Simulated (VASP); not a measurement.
# C in VASP: single point with PBE

Aim: the single point of C with PBE.

Everything below comes from runs of VASP 6.6.1. Logs are shortened: lines on timing, memory, paths and dates and some standing lists are left out, and cuts for length are marked.

**1. The cell of the first run**

The cell holds a slab with vacuum, 17 atoms: a = 7.380 Å, b = 7.380 Å, c = 14.000 Å, α = 90.00°, β = 90.00°, γ = 120.00°.

**2. Single point, PBE, collinear spin**

Input file INCAR:

```
PREC = Accurate ; ENCUT = 520
EDIFF = 1E-6 ; ISMEAR = -1
SIGMA = 0.05 ; LREAL = False
LASPH = True ; NELM = 200
ALGO = Normal ; ISIF = 2
LWAVE = False ; LCHARG = False
ISPIN = 2 ; MAGMOM = 0.5 0 0.5 0 0 0 0 0 0 0 0 0 0.5 0 0 0 0
LORBIT = 11 ; GGA = PE
NBANDS = 52 ; GGA_COMPAT = False
NELMDL = -8
```

Input file KPOINTS:

```
Automatic mesh
0
Gamma
  1 1 1
```

Input file POSCAR:

```
C
1.0
    7.3800000000      0.0000000000      0.0000000000
   -3.6900000000      6.3912674800      0.0000000000
    0.0000000000      0.0000000000     14.0000000000
C
17
Direct
    0.2222222200      0.1111111100      0.4000000000
    0.1111111100      0.5555555600      0.4000000000
    0.2222222200      0.4444444400      0.4000000000
    0.1111111100      0.8888888900      0.4000000000
    0.2222222200      0.7777777800      0.4000000000
    0.4444444400      0.2222222200      0.4000000000
    0.5555555600      0.1111111100      0.4000000000
    0.4444444400      0.5555555600      0.4000000000
    0.5555555600      0.4444444400      0.4000000000
    0.4444444400      0.8888888900      0.4000000000
    0.5555555600      0.7777777800      0.4000000000
    0.7777777800      0.2222222200      0.4000000000
    0.8888888900      0.1111111100      0.4000000000
    0.7777777800      0.5555555600      0.4000000000
    0.8888888900      0.4444444400      0.4000000000
    0.7777777800      0.8888888900      0.4000000000
    0.8888888900      0.7777777800      0.4000000000
```

Potentials or basis: VASP PAW PBE potentials, release 64 (C).

On the command line:

```bash
cat potpaw_PBE.64/C/POTCAR > POTCAR
mpirun -np 1 vasp_gam > vasp.out
```

OUTCAR:

```text
PREC = Accurate
   ENCUT = 520
   EDIFF = 1E-6
   ISMEAR = -1
   LREAL = False
   LASPH = True
   NELM = 200
   ISIF = 2
   ISPIN = 2
   LORBIT = 11
   GGA = PE
   NELMDL = -8

 ion  position               nearest neighbor table
   1  0.222  0.111  0.400-   6 1.42   4 1.42
   2  0.111  0.556  0.400-  15 1.42   5 1.42   3 1.42
   3  0.222  0.444  0.400-   8 1.42   2 1.42
   4  0.111  0.889  0.400-   5 1.42  17 1.42   1 1.42
   5  0.222  0.778  0.400-   4 1.42  10 1.42   2 1.42
   6  0.444  0.222  0.400-   1 1.42   9 1.42   7 1.42
   7  0.556  0.111  0.400-  12 1.42  10 1.42   6 1.42
   8  0.444  0.556  0.400-   3 1.42  11 1.42   9 1.42
   9  0.556  0.444  0.400-  14 1.42   6 1.42   8 1.42
  10  0.444  0.889  0.400-   5 1.42   7 1.42  11 1.42
  11  0.556  0.778  0.400-  16 1.42   8 1.42  10 1.42
  12  0.778  0.222  0.400-  13 1.42   7 1.42  15 1.42
  13  0.889  0.111  0.400-  12 1.42  16 1.42
  14  0.778  0.556  0.400-   9 1.42  17 1.42  15 1.42
  15  0.889  0.444  0.400-   2 1.42  12 1.42  14 1.42
  16  0.778  0.889  0.400-  17 1.42  11 1.42  13 1.42
  17  0.889  0.778  0.400-  16 1.42   4 1.42  14 1.42

  LATTYP: Found a hexagonal cell.
 ALAT       =     7.3800000000
 C/A-ratio  =     1.8970189702

  Lattice vectors:

 A1 = (   7.3800000000,   0.0000000000,   0.0000000000)
 A2 = (  -3.6900000000,   6.3912674800,   0.0000000000)
 A3 = (   0.0000000000,   0.0000000000,  14.0000000000)

Analysis of symmetry for initial positions (statically):
=====================================================================
 Subroutine PRICEL returns:
 Original cell was already a primitive cell.

 Routine SETGRP: Setting up the symmetry group for a
 hexagonal supercell.

 Subroutine GETGRP returns: Found 12 space group operations
 (whereof  2 operations were pure point group operations)
 out of a pool of 24 trial point group operations.

The static configuration has the point symmetry C_1h.
 The point group associated with its full space group is D_3h.

Analysis of symmetry for dynamics (positions and initial velocities):
=====================================================================
 Subroutine PRICEL returns:
 Original cell was already a primitive cell.

 Routine SETGRP: Setting up the symmetry group for a
 hexagonal supercell.

 Subroutine GETGRP returns: Found 12 space group operations
 (whereof  2 operations were pure point group operations)
 out of a pool of 24 trial point group operations.

The dynamic configuration has the point symmetry C_1h.
 The point group associated with its full space group is D_3h.

Analysis of structural, dynamic, and magnetic symmetry:
=====================================================================
 Subroutine PRICEL returns:
 Original cell was already a primitive cell.

 Routine SETGRP: Setting up the symmetry group for a
 hexagonal supercell.

 Subroutine GETGRP returns: Found 12 space group operations
 (whereof  2 operations were pure point group operations)
 out of a pool of 24 trial point group operations.

The overall configuration has the point symmetry C_1h.
 The point group associated with its full space group is D_3h.

 Subroutine INISYM returns: Found 12 space group operations
 (whereof  2 operations are pure point group operations),
 and found     1 'primitive' translations

----------------------------------------------------------------------------------------

                                     Primitive cell

  volume of cell :     660.3458

  direct lattice vectors                    reciprocal lattice vectors
     7.380000000  0.000000000  0.000000000     0.135501355  0.078231744  0.000000000
    -3.690000000  6.391267480  0.000000000     0.000000000  0.156463488  0.000000000
     0.000000000  0.000000000 14.000000000     0.000000000  0.000000000  0.071428571

  length of vectors
     7.380000000  7.380000000 14.000000000     0.156463488  0.156463488  0.071428571

  position of ions in fractional coordinates (direct lattice)
     0.222222220  0.111111110  0.400000000
     0.111111110  0.555555560  0.400000000
     0.222222220  0.444444440  0.400000000
     0.111111110  0.888888890  0.400000000
     0.222222220  0.777777780  0.400000000
     0.444444440  0.222222220  0.400000000
[... 9 lines left out ...]
     0.777777780  0.888888890  0.400000000
     0.888888890  0.777777780  0.400000000

  ion indices of the primitive-cell ions
   primitive index   ion index
                 1           1
                 2           2
                 3           3
                 4           4
                 5           5
                 6           6
[... 9 lines left out ...]
                16          16
                17          17

----------------------------------------------------------------------------------------

 KPOINTS: Automatic mesh

Automatic generation of k-mesh.
 Grid dimensions read from file:
 generate k-points for:    1    1    1

 Generating k-lattice:

  Cartesian coordinates                     Fractional coordinates (reciprocal lattice)
     0.135501355  0.078231744  0.000000000     1.000000000  0.000000000  0.000000000
     0.000000000  0.156463488  0.000000000     0.000000000  1.000000000  0.000000000
     0.000000000  0.000000000  0.071428571     0.000000000  0.000000000  1.000000000

  Length of vectors
     0.156463488  0.156463488  0.071428571

  Shift w.r.t. Gamma in fractional coordinates (k-lattice)
     0.000000000  0.000000000  0.000000000

 Subroutine IBZKPT returns following result:
 ===========================================

 Found      1 irreducible k-points:

 Following reciprocal coordinates:
            Coordinates               Weight
  0.000000  0.000000  0.000000      1.000000
   k-points           NKPTS =      1   k-points in BZ     NKDIM =      1   number of bands    NBANDS=     52
   number of dos      NEDOS =    301   number of ions     NIONS =     17
   total plane-waves  NPLWV = 338688
   dimension x,y,z NGX =    56 NGY =   56 NGZ =  108
   dimension x,y,z NGXF=   112 NGYF=  112 NGZF=  216
   ions per type =              17
   NGX,Y,Z   is equivalent  to a cutoff of  12.61, 12.61, 12.82 a.u.
   NGXF,Y,Z  is equivalent  to a cutoff of  25.23, 25.23, 25.65 a.u.
 SYSTEM =  unknown system
   PREC   = accura    normal or accurate (medium, high low for compatibility)
   ISTART =      0    job   : 0-new  1-cont  2-samecut
   ICHARG =      2    charge: 1-file 2-atom 10-const
   ISPIN  =      2    spin polarized calculation?
   LNONCOLLINEAR =      F non collinear calculations
   LSORBIT =      F    spin-orbit coupling
   LASPH  =      T    aspherical Exc in radial PAW
   ENCUT  =  520.0 eV  38.22 Ry    6.18 a.u.  13.72 13.72 26.03*2*pi/ulx,y,z
   NELM   =    200;   NELMIN=  2; NELMDL= -8     # of ELM steps
   EDIFF  = 0.1E-05   stopping-criterion for ELM
   LREAL  =      F    real-space projection
   EDIFFG = 0.1E-04   stopping-criterion for IOM
   NSW    =      0    number of steps for IOM
   IBRION =     -1    ionic relax: 0-MD 1-quasi-New 2-CG
   NFREE  =      0    steps in history (QN), initial steepest desc. (CG)
   ISIF   =      2    stress and relaxation
   ISYM   =      2    0-nonsym 1-usesym 2-fastsym
   POTIM  = 0.5000    time-step for ionic-motion
   TEBEG  =    0.0;   TEEND  =   0.0 temperature during run
   PSTRESS=    0.0 pullay stress
   NELECT =      68.0000    total number of electrons
   NUPDOWN=      -1.0000    fix difference up-down
   EMIN   =  10.00;   EMAX   =-10.00  energy-range for DOS
   EFERMI =   0.00;   METHOD = LEGACY
   ISMEAR =    -1;   SIGMA  =   0.05  broadening in eV -4-tet -1-fermi 0-gaus
   EFERMI_NEDOS =   21; number of points for ismear=-14 and -15
   IALGO  =     38    algorithm
   IMIX   =      4    mixing-type and parameters
     AMIX     =   0.40;   BMIX     =  1.00
     AMIX_MAG =   1.60;   BMIX_MAG =  1.00
  volume/ion in A,a.u.               =      38.84       262.13
  Fermi-wavevector in a.u.,A,eV,Ry     =   0.767339  1.450061  8.011237  0.588809
  Thomas-Fermi vector in A             =   1.867874
   LORBIT       =     11    0 simple, 1 ext, 2 COOP (PROOUT), +10 PAW based schemes
   GGA     = PE    functional components
   LHFCALC =     F    Hartree Fock is set to
   AEXX    =    0.0000 exact exchange contribution
   IVDW    =     0    specifies the selected vdW correction
   LEPSILON=     F    determine dielectric tensor
   LRPA    =     F    only Hartree local field effects (RPA)
 spin polarized calculation
  energy-cutoff  :      520.00
  volume of cell :      660.35
 maximum number of plane-waves:      8928
 NGX is ok and might be reduce to    54
   NGX = 27   NGY = 27   NGZ = 53

 number of electron      68.0000004 magnetization       1.9989074

 Free energy of the ion-electron system (eV)
  ---------------------------------------------------
  ext. energy  EPLUGINS =         0.00000000
  ---------------------------------------------------
  free energy    TOTEN  =      -147.11210902 eV

  energy without entropy =     -147.02077529  energy(sigma->0) =     -147.06644215

 E-fermi :  -2.0556     XC(G=0):  -3.0183

 val. band max:       -2.6356139016   @ k =   0.0000   0.0000   0.0000
 cond. band min:      -2.0376549703   @ k =   0.0000   0.0000   0.0000
 fundamental gap:      0.5979589312
 Fermi energy:        -2.0555901713

 spin component 1

 k-point     1 :       0.0000    0.0000    0.0000
  band No.  band energies     occupation
      1     -21.7907      1.00000
      2     -19.4940      1.00000
      3     -19.4642      1.00000
      4     -19.4642      1.00000
      5     -19.0913      1.00000
      6     -19.0913      1.00000
[... 38 lines left out ...]
     45       2.7946      0.00000
     46       2.7946      0.00000
 Fermi energy:        -2.0555901713

 spin component 2

 k-point     1 :       0.0000    0.0000    0.0000
  band No.  band energies     occupation
      1     -21.6806      1.00000
      2     -19.3814      1.00000
      3     -19.3814      1.00000
      4     -19.3669      1.00000
      5     -18.9841      1.00000
      6     -18.9841      1.00000
[... 38 lines left out ...]
     45       3.1221      0.00000
     46       3.1221      0.00000
 [bands above 46 left out]

------------------------ aborting loop because EDIFF is reached ----------------------------------------

  FORCE on cell =-STRESS in cart. coord.  units (eV):
  Direction    XX          YY          ZZ          XY          YZ          ZX
  --------------------------------------------------------------------------------------
  -------------------------------------------------------------------------------------
  Total       -0.2322810     -0.2322810     -0.0975235      0.0000000      0.0000000      0.0000000
  in kB       -0.5635766     -0.5635766     -0.2366183      0.0000000      0.0000000      0.0000000
  external PRESSURE =      -0.4545905 kB  Pullay stress =       0.0000000 kB

 VOLUME and BASIS-vectors are now :
 -----------------------------------------------------------------------------
  energy-cutoff  :      520.00
  volume of cell :      660.35
      direct lattice vectors                 reciprocal lattice vectors
     7.380000000  0.000000000  0.000000000     0.135501355  0.078231744  0.000000000
    -3.690000000  6.391267480  0.000000000     0.000000000  0.156463488  0.000000000
     0.000000000  0.000000000 14.000000000     0.000000000  0.000000000  0.071428571

 POSITION                                       TOTAL-FORCE (eV/Angst)
 -----------------------------------------------------------------------------------
      1.23000      0.71014      5.60000         1.489342     -0.859872     -0.000000
     -1.23000      3.55070      5.60000         0.323349     -2.109950      0.000000
      0.00000      2.84056      5.60000         0.000000      1.719745     -0.000000
     -2.46000      5.68113      5.60000        -1.665596      1.335003     -0.000000
     -1.23000      4.97099      5.60000         1.238798      0.715220     -0.000000
      2.46000      1.42028      5.60000        -1.988945      0.774947      0.000000
[... 9 lines left out ...]
      2.46000      5.68113      5.60000         1.665596      1.335003     -0.000000
      3.69000      4.97099      5.60000         0.000000     -0.583517      0.000000
 -----------------------------------------------------------------------------------
    total drift:                               -0.000000     -0.000042     -0.000003

  FREE ENERGIE OF THE ION-ELECTRON SYSTEM (eV)
  ---------------------------------------------------
  free  energy   TOTEN  =      -147.1121090207 eV

  energy  without entropy=     -147.0207752881  energy(sigma->0) =     -147.06644215

 total charge

# of ion       s       p       d       tot
------------------------------------------
    1        0.868   1.563   0.000   2.431
    2        0.856   1.791   0.000   2.647
    3        0.868   1.563   0.000   2.431
    4        0.856   1.791   0.000   2.647
    5        0.860   1.791   0.000   2.651
    6        0.856   1.791   0.000   2.647
[... 9 lines left out ...]
   16        0.856   1.791   0.000   2.647
   17        0.856   1.805   0.000   2.661
--------------------------------------------------
tot         14.604  29.817   0.000  44.421

 magnetization (x)

# of ion       s       p       d       tot
------------------------------------------
    1        0.044   0.306   0.000   0.350
    2       -0.011  -0.122   0.000  -0.133
    3        0.044   0.306   0.000   0.350
    4       -0.011  -0.122   0.000  -0.133
    5        0.013   0.177   0.000   0.190
    6       -0.011  -0.122   0.000  -0.133
[... 9 lines left out ...]
   16       -0.011  -0.122   0.000  -0.133
   17        0.012   0.164   0.000   0.176
--------------------------------------------------
tot          0.125   1.095   0.000   1.220
```

Wall time 5.5 min (1 thread of Intel Xeon 8481C, shared host); peak memory 0.91 GiB.

Results:

```
Free energy                                           : -147.1121 eV
Largest force                                         : 2.135 eV/Å
Band gap on the k mesh                                : zero (filled and empty bands touch)
Net moment                                            : 2.00 μB per cell
Site moments                                          : C +0.35, -0.13, +0.19, +0.18, -0.07 (each value once) μB
Valence electrons inside the program's atomic spheres : C 2.43, 2.65, 2.66 (each value once)
```

Forces in eV/Å, atoms in the order of the input:
```
C    1.489 -0.860  0.000
C    0.323 -2.110  0.000
C    0.000  1.720  0.000
C   -1.666  1.335  0.000
C    1.239  0.715  0.000
C   -1.989  0.775  0.000
C    0.000 -1.430  0.000
C   -0.323 -2.110  0.000
C    0.505  0.292  0.000
C    0.000  0.000  0.000
C   -1.239  0.715  0.000
C    1.989  0.775  0.000
C   -1.489 -0.860  0.000
C    0.000  0.000  0.000
C   -0.505  0.292  0.000
C    1.666  1.335  0.000
C    0.000 -0.584  0.000
```

Caveat: the k points lie up to 0.98 Å⁻¹ apart, too coarse for converged energies, forces and pressures; there is no dipole correction, which matters where the two faces differ.

The gap in the log of VASP goes by the Fermi energy; the results here count the filled bands.